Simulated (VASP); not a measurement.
AgSbTe$_{2}$ (space group R-3m): the measured cell of entry 4111784 of the Crystallography Open Database is

```cif
data_AgSbTe2
_chemical_formula_sum 'Te2 Ag1 Sb1'
_space_group_name_H-M_alt 'P 1'
_space_group_IT_number 1
_cell_length_a 7.43026
_cell_length_b 7.43026
_cell_length_c 7.43026
_cell_angle_alpha 33.557
_cell_angle_beta 33.557
_cell_angle_gamma 33.557
loop_
_space_group_symop_operation_xyz
  'x, y, z'
loop_
_atom_site_label
_atom_site_type_symbol
_atom_site_fract_x
_atom_site_fract_y
_atom_site_fract_z
_atom_site_occupancy
Te1 Te 0.24998 0.24998 0.24998 1
Te2 Te 0.75002 0.75002 0.75002 1
Ag1 Ag 0.50000 0.50000 0.50000 1
Sb1 Sb 0.00000 0.00000 0.00000 1
```

Calculation: PBE GGA with D3 dispersion (Becke-Johnson damping), VASP's PBE PAW potentials (set 64) (plane waves; VASP). Settings: 400 eV cut-off, 9×9×9 Γ-centred mesh, tetrahedra with Blöchl corrections, potentials Te Ag Sb.

The calculation is for a static lattice at zero pressure; the measurement, at 293 K, holds thermal and zero-point expansion. The entry's conditions were not checked, so it may have been measured under pressure.

Question: How far does the relaxed conventional cell lie from the measured one?

Answer: 
|  | measured | computed | difference |
|---|---|---|---|
| a (Å) | 4.290 | 4.299 | +0.2 % |
| c (Å) | 21.016 | 20.341 | -3.2 % |
| V (Å³/atom) | 27.91 | 27.13 | -2.8 % |

The structure comes from a measured AgSbTe2 entry (R-3m) of the Crystallography Open Database, whose conditions weren't checked. It was relaxed first. Symmetry was kept, so distortions that lower it aren't found.
